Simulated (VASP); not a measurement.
All values below come from B3LYP hybrid, VASP's PBE PAW potentials (set 64) (plane waves; VASP).

The input files of a VASP run:

### INCAR
```
# general
SYSTEM   = MoSe2
PREC     = Accurate
ENCUT    = 300
LREAL    = .False.
LASPH    = .True.
ISYM     = 3

# electronic loop
EDIFF    = 1E-6
NELM     = 100
ALGO     = Normal
LMAXMIX  = 4

# smearing
ISMEAR   = 0
SIGMA    = 0.01

# functional
GGA      = B3
AGGAC    = 0.81
AGGAX    = 0.72
ALDAC    = 0.19
LHFCALC  = .True.
AEXX     = 0.2
HFRCUT   = -1
PRECFOCK = Fast

# ions
ISIF     = 2

# output
LWAVE    = .False.
LCHARG   = .False.
```

File KPOINTS:
```
Automatic mesh
0
Gamma
3 3 3
0 0 0
```

POSCAR:
```
MoSe2
3.2535320
  1.0000000000   0.0000000000   0.0000000000
 -0.5000000000   0.8660255993   0.0000000000
  0.0000000000   0.0000000000   4.1782001837
Mo Se
2 4
Cart
  0.0000000000   0.0000000000   1.0445500459
  0.0000000000   0.0000000000   3.1336501378
 -0.0000005000   0.5773506882   1.5415469578
  0.5000005000   0.2886749111   2.6366532259
  0.5000005000   0.2886749111   3.6306470496
 -0.0000005000   0.5773506882   0.5475531341
```

POTCAR, in this order: Mo_sv Se (PBE.64 set). Program: vasp_std.

Q: What will the output report for the number of irreducible k-points (NKPTS), largest plane-wave count, number of space-group operations, FFT grid (NGX, NGY, NGZ)?

A: 
```json
{
  "number of irreducible k-points (NKPTS)": "6",
  "largest_plane_wave_count": "1485",
  "number_of_space_group_operations": "24",
  "FFT grid (NGX, NGY, NGZ)": "18 × 18 × 80"
}
```

The structure comes from a computed database's MoSe2 entry; how it stands against other phases isn't given here. The cell was not relaxed at this level. The k-mesh is coarse (spacing up to 0.74 per Å, 2π included), so the numbers may not be converged in it. The run is one of a series of settings (AEXX = 0.2, AGGAC = 0.81, AGGAX = 0.72, ALDAC = 0.19, GGA = B3, HFRCUT = -1, ISYM = 3, LHFCALC = .TRUE., PRECFOCK = Fast, KPOINTS 3×3×3 Γ-centred mesh, POTCAR Mo_sv Se (PBE.64 set) against the base run), some of them coarse on purpose.
